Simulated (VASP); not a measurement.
Level of theory: PBE GGA + U (Dudarev), VASP's PBE PAW potentials (set 64) (plane waves; VASP).

VASP input:

File KPOINTS:
```
Automatic mesh
0
gamma
  6 6 4
```

File POSCAR:
```
MoC
11.0492640
  0.3587430801   0.0000000000   0.0000000000
 -0.1793714948   0.3106806028   0.0000000000
  0.0000000000   0.0000000000   0.5000000000
Mo C
2 2
Cart
  0.0000000000   0.0000000000   0.0000000000
  0.0000000000   0.0000000000   0.2500000000
 -0.0000001492   0.2071205054   0.1250000000
  0.1793717345   0.1035600974   0.3750000000
```

### INCAR
```
SYSTEM = MoC
PREC = Accurate
ENCUT = 520
EDIFF = 1E-6
NELM = 100
ALGO = Normal
LREAL = .FALSE.
LASPH = .TRUE.
ISMEAR = 0
SIGMA = 0.05
GGA = PE
LMAXMIX = 4
LWAVE = .FALSE.
LCHARG = .FALSE.
ISIF = 2
LDAU = .TRUE.
LDAUTYPE = 2
LDAUL = 2 -1
LDAUU = 6.0 0
LDAUJ = 0 0
LDAUPRINT = 1
LORBIT = 10
```

POTCAR, in this order: Mo_sv C (PBE.64 set). Program: vasp_std.

Output of the run:

### OUTCAR
```
 ion  position               nearest neighbor table
   1  0.000  0.000  0.000-   3 2.67   4 2.67   3 2.67   4 2.67   4 2.67   3 2.67   2 2.76   2 2.76
  LATTYP: Found a hexagonal cell.
 ALAT       =     3.9638470000
 C/A-ratio  =     1.3937551071
 Subroutine PRICEL returns:
 Original cell was already a primitive cell.
 Subroutine GETGRP returns: Found 24 space group operations
The static configuration has the point symmetry D_3d.
 The point group associated with its full space group is D_6h.
The dynamic configuration has the point symmetry D_3d.
 Subroutine INISYM returns: Found 24 space group operations
 Subroutine IBZKPT returns following result:
 Found     21 irreducible k-points:

 Following reciprocal coordinates:
            Coordinates               Weight
  0.000000  0.000000  0.000000      1.000000
  0.166667  0.000000  0.000000      6.000000
  0.333333  0.000000  0.000000      6.000000
  0.500000  0.000000  0.000000      3.000000
  0.166667  0.166667  0.000000      6.000000
  0.333333  0.166667  0.000000     12.000000
  0.333333  0.333333  0.000000      2.000000
  0.000000  0.000000  0.250000      2.000000
  0.166667  0.000000  0.250000     12.000000
  0.333333  0.000000  0.250000     12.000000
  0.500000  0.000000  0.250000      6.000000
  0.166667  0.166667  0.250000     12.000000
  0.333333  0.166667  0.250000     24.000000
  0.333333  0.333333  0.250000      4.000000
  0.000000  0.000000  0.500000      1.000000
  0.166667  0.000000  0.500000      6.000000
  0.333333  0.000000  0.500000      6.000000
  0.500000  0.000000  0.500000      3.000000
  0.166667  0.166667  0.500000      6.000000
  0.333333  0.166667  0.500000     12.000000
  0.333333  0.333333  0.500000      2.000000
   k-points           NKPTS =     21   k-points in BZ     NKDIM =     21   number of bands    NBANDS=     22
   number of dos      NEDOS =    301   number of ions     NIONS =      4
...
```

### OSZICAR
```
...
DAV:  12    -0.172799439945E+02   -0.75530E-02   -0.29591E-02  1202   0.583E-01    0.195E-01
DAV:  13    -0.172889642287E+02   -0.90202E-02   -0.42185E-02  1292   0.672E-01    0.329E-01
DAV:  14    -0.172784404410E+02    0.10524E-01   -0.61617E-02  1188   0.824E-01    0.241E-01
DAV:  15    -0.172742966931E+02    0.41437E-02   -0.11683E-02  1306   0.400E-01    0.319E-01
DAV:  16    -0.171801420050E+02    0.94155E-01   -0.62327E-01  1208   0.282E+00    0.128E+00
DAV:  17    -0.172815571732E+02   -0.10142E+00   -0.99582E-01  1210   0.357E+00    0.306E-01
DAV:  18    -0.172796138719E+02    0.19433E-02   -0.21344E-02  1118   0.678E-01    0.291E-01
DAV:  19    -0.172766492668E+02    0.29646E-02   -0.63734E-03  1232   0.344E-01    0.384E-01
DAV:  20    -0.172849135553E+02   -0.82643E-02   -0.39423E-02  1230   0.675E-01    0.336E-01
DAV:  21    -0.172852948025E+02   -0.38125E-03   -0.85818E-04  1132   0.135E-01    0.347E-01
DAV:  22    -0.172902454324E+02   -0.49506E-02   -0.11822E-02  1254   0.348E-01    0.377E-01
DAV:  23    -0.172845772209E+02    0.56682E-02   -0.15783E-02  1240   0.387E-01    0.333E-01
DAV:  24    -0.172771368603E+02    0.74404E-02   -0.35508E-02  1294   0.594E-01    0.347E-01
DAV:  25    -0.172703412914E+02    0.67956E-02   -0.18494E-02  1294   0.421E-01    0.444E-01
DAV:  26    -0.172697842890E+02    0.55700E-03   -0.29140E-04  1138   0.833E-02    0.452E-01
DAV:  27    -0.172705024858E+02   -0.71820E-03   -0.12609E-04  1124   0.412E-02    0.440E-01
DAV:  28    -0.172638578731E+02    0.66446E-02   -0.90147E-03  1234   0.323E-01    0.540E-01
DAV:  29    -0.172592844172E+02    0.45735E-02   -0.35678E-03  1296   0.208E-01    0.602E-01
DAV:  30    -0.172668987829E+02   -0.76144E-02   -0.95776E-03  1216   0.337E-01    0.496E-01
DAV:  31    -0.172754787655E+02   -0.85800E-02   -0.21569E-02  1278   0.495E-01    0.358E-01
DAV:  32    -0.172756460656E+02   -0.16730E-03   -0.30224E-04  1030   0.921E-02    0.351E-01
DAV:  33    -0.172743174155E+02    0.13287E-02   -0.67171E-04  1212   0.872E-02    0.375E-01
DAV:  34    -0.172743138998E+02    0.35157E-05   -0.10866E-05   930   0.161E-02    0.375E-01
DAV:  35    -0.172747541942E+02   -0.44029E-03   -0.74804E-05  1078   0.275E-02    0.368E-01
DAV:  36    -0.172747683589E+02   -0.14165E-04   -0.11417E-06   674   0.664E-03    0.368E-01
DAV:  37    -0.172747329664E+02    0.35392E-04   -0.78619E-07   552   0.377E-03    0.368E-01
DAV:  38    -0.172744089160E+02    0.32405E-03   -0.35084E-05  1116   0.259E-02    0.374E-01
DAV:  39    -0.172783721211E+02   -0.39632E-02   -0.75991E-03  1236   0.270E-01    0.313E-01
DAV:  40    -0.172783707631E+02    0.13579E-05   -0.12110E-04   854   0.540E-02    0.313E-01
DAV:  41    -0.172791050728E+02   -0.73431E-03   -0.34269E-04  1274   0.602E-02    0.304E-01
DAV:  42    -0.172843483512E+02   -0.52433E-02   -0.17416E-02  1242   0.426E-01    0.307E-01
DAV:  43    -0.172848821006E+02   -0.53375E-03   -0.46647E-04  1152   0.941E-02    0.311E-01
DAV:  44    -0.172923611438E+02   -0.74790E-02   -0.26904E-02  1250   0.504E-01    0.339E-01
DAV:  45    -0.172913138036E+02    0.10473E-02   -0.83277E-04  1102   0.117E-01    0.346E-01
DAV:  46    -0.172916830484E+02   -0.36924E-03   -0.74698E-05  1164   0.419E-02    0.343E-01
DAV:  47    -0.172925119972E+02   -0.82895E-03   -0.38040E-04  1266   0.570E-02    0.337E-01
DAV:  48    -0.172915528536E+02    0.95914E-03   -0.50610E-04  1254   0.632E-02    0.344E-01
DAV:  49    -0.172961490706E+02   -0.45962E-02   -0.11050E-02  1274   0.300E-01    0.314E-01
DAV:  50    -0.172963894721E+02   -0.24040E-03   -0.17136E-04   932   0.625E-02    0.313E-01
DAV:  51    -0.173002571725E+02   -0.38677E-02   -0.91994E-03  1228   0.293E-01    0.284E-01
DAV:  52    -0.172948930969E+02    0.53641E-02   -0.17267E-02  1214   0.383E-01    0.321E-01
DAV:  53    -0.172955104834E+02   -0.61739E-03   -0.30643E-04  1054   0.801E-02    0.314E-01
DAV:  54    -0.172955044740E+02    0.60094E-05   -0.80105E-06  1050   0.103E-02    0.314E-01
DAV:  55    -0.172951530638E+02    0.35141E-03   -0.64715E-05  1098   0.241E-02    0.317E-01
DAV:  56    -0.172968972764E+02   -0.17442E-02   -0.15898E-03  1202   0.130E-01    0.306E-01
DAV:  57    -0.172979918080E+02   -0.10945E-02   -0.77930E-04  1268   0.835E-02    0.298E-01
DAV:  58    -0.172974066259E+02    0.58518E-03   -0.21090E-04  1118   0.457E-02    0.302E-01
DAV:  59    -0.172974686400E+02   -0.62014E-04   -0.81542E-06   946   0.138E-02    0.300E-01
DAV:  60    -0.172975673909E+02   -0.98751E-04   -0.76465E-06   936   0.102E-02    0.299E-01
DAV:  61    -0.173008262243E+02   -0.32588E-02   -0.74234E-03  1220   0.261E-01    0.272E-01
DAV:  62    -0.172999960841E+02    0.83014E-03   -0.50316E-04  1178   0.782E-02    0.274E-01
DAV:  63    -0.172977395393E+02    0.22565E-02   -0.33428E-03  1242   0.178E-01    0.289E-01
DAV:  64    -0.173010919379E+02   -0.33524E-02   -0.75692E-03  1228   0.246E-01    0.272E-01
DAV:  65    -0.173028063751E+02   -0.17144E-02   -0.23200E-03  1274   0.145E-01    0.277E-01
DAV:  66    -0.173035840759E+02   -0.77770E-03   -0.45327E-04  1288   0.640E-02    0.278E-01
DAV:  67    -0.173038669497E+02   -0.28287E-03   -0.66054E-05  1152   0.239E-02    0.283E-01
DAV:  68    -0.173050805870E+02   -0.12136E-02   -0.94631E-04  1258   0.890E-02    0.299E-01
DAV:  69    -0.173052427502E+02   -0.16216E-03   -0.29353E-05  1050   0.222E-02    0.302E-01
DAV:  70    -0.173050139211E+02    0.22883E-03   -0.30563E-05   988   0.174E-02    0.298E-01
DAV:  71    -0.172794746673E+02    0.25539E-01   -0.39353E-01  1234   0.178E+00    0.301E-01
DAV:  72    -0.172777713625E+02    0.17033E-02   -0.10133E-02  1146   0.443E-01    0.338E-01
DAV:  73    -0.172779638069E+02   -0.19244E-03   -0.48263E-04  1214   0.126E-01    0.341E-01
DAV:  74    -0.172884244188E+02   -0.10461E-01   -0.65671E-02  1258   0.780E-01    0.362E-01
DAV:  75    -0.172895954651E+02   -0.11710E-02   -0.19378E-03  1202   0.183E-01    0.377E-01
DAV:  76    -0.172869779518E+02    0.26175E-02   -0.26932E-03  1150   0.192E-01    0.356E-01
DAV:  77    -0.172845116506E+02    0.24663E-02   -0.31775E-03  1246   0.185E-01    0.327E-01
DAV:  78    -0.172793683846E+02    0.51433E-02   -0.16453E-02  1266   0.401E-01    0.335E-01
DAV:  79    -0.172777020980E+02    0.16663E-02   -0.24313E-03  1308   0.148E-01    0.349E-01
DAV:  80    -0.172764371640E+02    0.12649E-02   -0.84272E-04  1288   0.863E-02    0.367E-01
DAV:  81    -0.172749662482E+02    0.14709E-02   -0.80020E-04  1224   0.105E-01    0.393E-01
DAV:  82    -0.172746620058E+02    0.30424E-03   -0.40998E-05  1152   0.329E-02    0.400E-01
DAV:  83    -0.172744902503E+02    0.17176E-03   -0.15138E-05  1088   0.118E-02    0.402E-01
DAV:  84    -0.172758941445E+02   -0.14039E-02   -0.91464E-04  1282   0.853E-02    0.388E-01
DAV:  85    -0.172757082802E+02    0.18586E-03   -0.23677E-05   932   0.217E-02    0.393E-01
DAV:  86    -0.172770502359E+02   -0.13420E-02   -0.10010E-03  1306   0.918E-02    0.369E-01
DAV:  87    -0.172798813623E+02   -0.28311E-02   -0.47269E-03  1266   0.211E-01    0.329E-01
DAV:  88    -0.172832631065E+02   -0.33817E-02   -0.88880E-03  1306   0.266E-01    0.325E-01
DAV:  89    -0.172932469285E+02   -0.99838E-02   -0.56660E-02  1290   0.667E-01    0.413E-01
DAV:  90    -0.173003608871E+02   -0.71140E-02   -0.31675E-02  1306   0.497E-01    0.383E-01
DAV:  91    -0.172977742975E+02    0.25866E-02   -0.51672E-03  1182   0.212E-01    0.398E-01
DAV:  92    -0.172990302534E+02   -0.12560E-02   -0.10592E-03  1214   0.927E-02    0.393E-01
DAV:  93    -0.172990766940E+02   -0.46441E-04   -0.16131E-05   984   0.174E-02    0.392E-01
DAV:  94    -0.172987130315E+02    0.36366E-03   -0.71089E-05  1048   0.261E-02    0.396E-01
DAV:  95    -0.172983101468E+02    0.40288E-03   -0.11377E-04  1138   0.290E-02    0.398E-01
DAV:  96    -0.172977365318E+02    0.57362E-03   -0.24136E-04  1242   0.508E-02    0.406E-01
DAV:  97    -0.172973569047E+02    0.37963E-03   -0.17166E-04  1146   0.337E-02    0.405E-01
DAV:  98    -0.172974946618E+02   -0.13776E-03   -0.21351E-05  1142   0.163E-02    0.406E-01
DAV:  99    -0.172959436873E+02    0.15510E-02   -0.14100E-03  1282   0.101E-01    0.414E-01
DAV: 100    -0.172959502866E+02   -0.65993E-05   -0.14572E-05   822   0.194E-02
   1 F= -.17295950E+02 E0= -.17290408E+02  d E =-.110851E-01
```

**OUTCAR**
```
------------------------ aborting loop EDIFF was not reached (unconverged)  ----------------------------
  FORCE on cell =-STRESS in cart. coord.  units (eV):
  Direction    XX          YY          ZZ          XY          YZ          ZX
  --------------------------------------------------------------------------------------
  Total      -21.4137611    -21.4137586    -16.1767618     -0.0000031     -0.0000000      0.0000000
  in kB     -456.3896731   -456.3896203   -344.7739523     -0.0000665     -0.0000000      0.0000000
  external PRESSURE =    -419.1844152 kB  Pullay stress =       0.0000000 kB
  volume of cell :       75.17
      direct lattice vectors                 reciprocal lattice vectors
     3.963847000  0.000000000  0.000000000     0.252280171  0.145653996  0.000000000
    -1.981923000  3.432792000  0.000000000     0.000000000  0.291308066  0.000000000
     0.000000000  0.000000000  5.524632000     0.000000000  0.000000000  0.181007531
 POSITION                                       TOTAL-FORCE (eV/Angst)
 -----------------------------------------------------------------------------------
      0.00000      0.00000      0.00000        -0.000000      0.000000     -0.000000
      0.00000      0.00000      2.76232        -0.000000      0.000000     -0.000000
     -0.00000      2.28853      1.38116         0.000000      0.000000      0.000000
      1.98193      1.14426      4.14347        -0.000000      0.000000     -0.000000
 -----------------------------------------------------------------------------------
    total drift:                                0.000000      0.000000      0.000000
  FREE ENERGIE OF THE ION-ELECTRON SYSTEM (eV)
  ---------------------------------------------------
  free  energy   TOTEN  =       -17.2959502866 eV

  energy  without entropy=      -17.2848651965  energy(sigma->0) =      -17.29040774

 total charge

# of ion       s       p       d       tot
------------------------------------------
    1        2.255   6.091   3.390  11.736
    2        2.255   6.091   3.390  11.736
    3        0.888   1.184   0.000   2.072
    4        0.888   1.184   0.000   2.072
--------------------------------------------------
tot          6.286  14.550   6.780  27.616
```
(Selected blocks of OUTCAR.)

### stdout
```
...
 -----------------------------------------------------------------------------
|                                                                             |
|           W    W    AA    RRRRR   N    N  II  N    N   GGGG   !!!           |
|           W    W   A  A   R    R  NN   N  II  NN   N  G    G  !!!           |
|           W    W  A    A  R    R  N N  N  II  N N  N  G       !!!           |
|           W WW W  AAAAAA  RRRRR   N  N N  II  N  N N  G  GGG   !            |
|           WW  WW  A    A  R   R   N   NN  II  N   NN  G    G                |
|           W    W  A    A  R    R  N    N  II  N    N   GGGG   !!!           |
|                                                                             |
|     The electronic self-consistency was not achieved in the given           |
|     number of steps (NELM). The forces and other quantities evaluated       |
|     might not be reliable so examine the results carefully. If you find     |
|     spurious results, we suggest increasing NELM, if you were close to      |
|     convergence or switching to a different ALGO or adjusting the           |
|     density mixing parameters otherwise.                                    |
|                                                                             |
 -----------------------------------------------------------------------------

 -----------------------------------------------------------------------------
|                                                                             |
|           W    W    AA    RRRRR   N    N  II  N    N   GGGG   !!!           |
|           W    W   A  A   R    R  NN   N  II  NN   N  G    G  !!!           |
|           W    W  A    A  R    R  N N  N  II  N N  N  G       !!!           |
|           W WW W  AAAAAA  RRRRR   N  N N  II  N  N N  G  GGG   !            |
|           WW  WW  A    A  R   R   N   NN  II  N   NN  G    G                |
|           W    W  A    A  R    R  N    N  II  N    N   GGGG   !!!           |
|                                                                             |
|     Your highest band is occupied at some k-points! Unless you are          |
|     performing a calculation for an insulator or semiconductor, without     |
|     unoccupied bands, you have included TOO FEW BANDS!! Please increase     |
|     the parameter NBANDS in file INCAR to ensure that the highest band      |
|     is unoccupied at all k-points. It is always recommended to include      |
|     a few unoccupied bands to accelerate the convergence of                 |
|     molecular-dynamics runs (even for insulators or semiconductors),        |
|     since the presence of unoccupied bands improves wavefunction            |
|     prediction and helps to suppress 'band-crossings'.                      |
|                                                                             |
 -----------------------------------------------------------------------------

   1 F= -.17295950E+02 E0= -.17290408E+02  d E =-.110851E-01
```

Convergence was not reached.

The structure was generated: MoC was put into the NiAs type (P6_3/mmc), which need not be its known phase. The cell was not relaxed at this level. The k-mesh is coarse (spacing up to 0.31 per Å, 2π included), so the numbers may not be converged in it. The run is one of a series of settings (LDAU = .TRUE., LDAUJ = 0 0, LDAUL = 2 -1, LDAUTYPE = 2, LDAUU = 6.0 0 against the base run), some of them coarse on purpose. VASP warned that the highest band is occupied, so more bands are needed.
